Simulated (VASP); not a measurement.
# NaTlS₂ (strained I-III-VI2 ordering on zincblende lattice), PBE single-point calculation: VASP's output and the unnamed code's

POSCAR

```
Na Tl S
 1.0000000000000000
     2.1412659563704493    1.2362604764152678    7.2845078154166663
    -2.1412659563704493    1.2362604764152678    7.2845078154166663
     0.0000000000000000   -2.4725209525359153    7.2845078154666663
 Na  Tl  S
   1   1   2
Cartesian
  2.1412659563704488  1.2362604764165930  7.3828046789256607
 -0.0000000000000001  0.0000000001445064 10.7187948042228172
 -0.0000000000000000  0.0000000001122144  8.3235273175241602
  0.0000000000000000  0.0000000002575394 19.1030470435836683
```

VASP ran with the recommended PBE PAW datasets (32 valence electrons in the cell).

From OUTCAR

```
k-points           NKPTS =     65   k-points in BZ     NKDIM =     65   number of bands    NBANDS=     24

   NELECT =      32.0000    total number of electrons

   dimension x,y,z NGX =    60 NGY =   60 NGZ =   60
   dimension x,y,z NGXF=   120 NGYF=  120 NGZF=  120

  energy-cutoff  :      520.00
  volume of cell :      115.70
      direct lattice vectors                 reciprocal lattice vectors
     2.141265956  1.236260476  7.284507815     0.233506725  0.134815170  0.045759211
    -2.141265956  1.236260476  7.284507815    -0.233506725  0.134815170  0.045759211
     0.000000000 -2.472520953  7.284507815     0.000000000 -0.269630341  0.045759211

 k-points in reciprocal lattice and weights: KPOINTS created by Atomic Simulation Env
   0.00000000  0.00000000  0.00000000       0.002
   0.12500000  0.00000000  0.00000000       0.012
   0.25000000  0.00000000  0.00000000       0.012
   0.37500000  0.00000000 -0.00000000       0.012
   0.50000000  0.00000000  0.00000000       0.006
   0.12500000  0.12500000  0.00000000       0.012
   0.25000000  0.12500000 -0.00000000       0.023
   0.37500000  0.12500000 -0.00000000       0.023
   ...

 E-fermi :   1.5127

 k-point     1 :       0.0000    0.0000    0.0000
  band No.  band energies     occupation
      1     -20.4988      2.00000
      2     -20.4846      2.00000
      3     -20.4846      2.00000
      4     -11.0272      2.00000
      5     -10.5314      2.00000
      6      -9.5363      2.00000
      7      -9.5363      2.00000
      8      -9.3837      2.00000
      9      -9.3837      2.00000
     10      -8.4499      2.00000
     11      -3.4947      2.00000
     12       0.0613      2.00000
     13       0.0613      2.00000
     14       0.6285      2.00000
     15       1.1879      2.00000
     16       1.4827      1.63469
     17       1.4827      1.63469
     18       5.8639      0.00000
     19       6.6718      0.00000
     20       6.6718      0.00000
     21       8.1114      0.00000
     22       8.6261      0.00000
     23      10.2677      0.00000
     24      10.2677      0.00000

 k-point     2 :       0.1250    0.0000    0.0000
  band No.  band energies     occupation
      1     -20.4986      2.00000
      2     -20.4864      2.00000
      3     -20.4850      2.00000
      4     -11.0134      2.00000
      5     -10.5188      2.00000
      6      -9.5249      2.00000
      7      -9.4708      2.00000
      8      -9.3858      2.00000
      9      -9.3807      2.00000
     10      -8.4267      2.00000
     11      -3.5321      2.00000
     12      -0.5482      2.00000
     13      -0.0593      2.00000
     14       0.5509      2.00000
     15       1.1258      2.00000
     16       1.4426      1.94167
     17       1.9533      0.00000
     18       5.9319      0.00000
     19       6.5766      0.00000
     20       6.8904      0.00000
     21       7.9908      0.00000
     22       8.7364      0.00000
     23       9.9780      0.00000
     24      10.3909      0.00000

 k-point     3 :       0.2500    0.0000    0.0000
  band No.  band energies     occupation
      1     -20.4981      2.00000
      2     -20.4907      2.00000
      3     -20.4859      2.00000
      4     -10.9889      2.00000
      5     -10.4886      2.00000
      6      -9.5019      2.00000
      7      -9.4132      2.00000
      8      -9.3682      2.00000
      9      -9.2482      2.00000
     10      -8.3798      2.00000
     11      -3.7494      2.00000
     12      -1.1356      2.00000
     13      -0.3294      2.00000
     14       0.2809      2.00000
     15       0.6479      2.00000
     16       1.3488      1.99945
     17       2.7313      0.00000
     18       5.5942      0.00000
     19       7.2084      0.00000
     20       7.3742      0.00000
     21       7.7619      0.00000
     22       8.8920      0.00000
     23       9.4955      0.00000
     24      10.4501      0.00000

 k-point     4 :       0.3750    0.0000   -0.0000
  band No.  band energies     occupation
      1     -20.4977      2.00000
      2     -20.4949      2.00000
      3     -20.4867      2.00000
      4     -10.9755      2.00000
      5     -10.4588      2.00000
      6      -9.4871      2.00000
      7      -9.4252      2.00000
      8      -9.3466      2.00000
      9      -8.9528      2.00000
     10      -8.3663      2.00000
     11      -4.1611      2.00000
     12      -1.2015      2.00000
     13      -0.5765      2.00000
     14      -0.1164      2.00000
     15       0.2605      2.00000
     16       1.2593      1.99999
     17       3.1009      0.00000
     18       5.5164      0.00000
     19       7.3629      0.00000
     20       7.7633      0.00000
     21       7.9350      0.00000
     22       8.6786      0.00000
     23       9.4071      0.00000
     24      10.3138      0.00000

 ...

  Total        0.2811434      0.2811434      0.9622047     -0.0000000      0.0000000     -0.0000000
  in kB        3.8931979      3.8931979     13.3243483     -0.0000000      0.0000000     -0.0000000
  external PRESSURE =       7.0369147 kB  Pullay stress =       0.0000000 kB

 POSITION                                       TOTAL-FORCE (eV/Angst)
 -----------------------------------------------------------------------------------
      0.00000      0.00000      0.09830         0.000000     -0.000000     -0.004126
      0.00000      0.00000     10.71879         0.000000      0.000000      0.077191
      0.00000      0.00000      8.32353         0.000000     -0.000000     -0.169639
      0.00000      0.00000     19.10305         0.000000      0.000000      0.096574
 -----------------------------------------------------------------------------------
    total drift:                                0.000000      0.000000      0.000842

  FREE ENERGIE OF THE ION-ELECTRON SYSTEM (eV)
  ---------------------------------------------------
  free  energy   TOTEN  =       -13.5989789922 eV

  energy  without entropy=      -13.5980880509  energy(sigma->0) =      -13.59853352
```

Each program uses its own PAW datasets. VASP's cell holds 32 valence electrons and the unnamed code's 34. The unnamed code's stress includes a Pulay correction; VASP's doesn't.

What does the unnamed code give for the same cell and level of theory?

gap between bands v and c -0.01 eV (bands overlap: a metal); least direct gap 0.00 eV; pressure 0.8 GPa; largest force 0.20 eV/Å.

The unnamed code printed

```
SCF 1 converged in 7 iterations: F = -14736.535731 eV  dr2 = 1.91e-8
  greatest PAW one-centre occupation: 0.999 electrons in one spin orbital (limit 2), on the Na atom at site 0 (counted from 0), in its partial waves of l = 0
NSCF: frozen V_eff on 9 k-points
SCF converged after 7 iterations
Free energy (F): -14736.535731 eV
Harris-Foulkes:  -14736.535731 eV  (|F-HF|=2.22e-9)
Internal energy: -14736.534841 eV  (E = F + TS)
E sigma→0 (E₀):  -14736.535286 eV
Entropy (-TS):   -0.000889 eV (-0.222 meV/atom)
Fermi energy:    3.337474 eV
--- Per-component energies (eV) ---
  E_band       = -300.453082
  E_kinetic    = 670.253513
  E_local      = -2979.488487  (includes V_loc(G=0)·N_el)
  E_nonlocal   = 490.376216
  E_hartree    = 1106.474709
  E_xc         = -460.973045
  E_vxc        = -363.498622  (∫ρ·V_xc dr)
  E_paw        = -11633.580351  (= ΣΔE_a)
  E_vpaw       = -331.045062  (= ΣTr[D̂ρ^β])
  E_aug_tail   = 0.000003  (compensation charges beyond the density's cutoff)
  E_ewald      = -1929.597399
  E_smearing   = -0.000889  (= −TS)
  E_closure    = -0.000000  (closes the sum)
  Σ components = -14736.535731   (vs F -14736.535731, Δ=0.00e0)
--- Forces (eV/Å), atoms counted from 1 ---
  atom   1  Na     0.00000000    -0.00000000    -0.00169343
  atom   2  Tl     0.00000000     0.00000000     0.11095730
  atom   3  S     -0.00000000    -0.00000000    -0.20256870
  atom   4  S      0.00000000     0.00000000     0.09329687
  max |Σ_I F_I| component: 7.96e-6 eV/Å
--- Stress (GPa, compression-positive) ---
        0.406423       0.000000       0.000000
        0.000000       0.406423       0.000000
        0.000000       0.000000       1.445079
  P = ⅓ Tr σ = 0.7526 GPa (7.526 kbar)
--- Band table (eV; the first three rows and the last of 65) ---
  k-point 0: bands = ["-46.7396", "-18.6751", "-18.6629", "-18.6629", "-9.2044", "-8.7223", "-7.7227", "-7.7227", "-7.5728", "-7.5728", "-6.6313", "-1.6649", "1.8832", "1.8832", "2.4496", "3.0143", "3.3075", "3.3075", "7.6844", "8.4831", "8.4831", "9.9260"]
  k-point 1: bands = ["-46.7396", "-18.6749", "-18.6646", "-18.6632", "-9.1911", "-8.7099", "-7.7116", "-7.6560", "-7.5754", "-7.5694", "-6.6082", "-1.7019", "1.2744", "1.7626", "2.3717", "2.9505", "3.2673", "3.7793", "7.7514", "8.3909", "8.7012", "9.8071"]
  k-point 2: bands = ["-46.7395", "-18.6744", "-18.6689", "-18.6641", "-9.1680", "-8.6801", "-7.6899", "-7.6009", "-7.5556", "-7.4340", "-6.5617", "-1.9182", "0.6865", "1.4924", "2.1018", "2.4731", "3.1733", "4.5574", "7.4112", "9.0282", "9.1841", "9.5726"]
  k-point 64: bands = ["-46.7396", "-18.6751", "-18.6629", "-18.6629", "-9.1967", "-8.7082", "-7.7227", "-7.7227", "-7.5728", "-7.5728", "-6.6973", "-1.4396", "1.7026", "1.8925", "1.8925", "3.2788", "3.2788", "3.6819", "7.8044", "8.6229", "8.6229", "9.3437"]
```

Timing: the PBE single point behind this (4 atoms in its input) needed 7.7 min of wall time on one MPI rank of Intel Xeon Platinum 8488C. Launch command: `mpirun -np 1 vasp_std`. The host was shared with other jobs, which can slow a run.
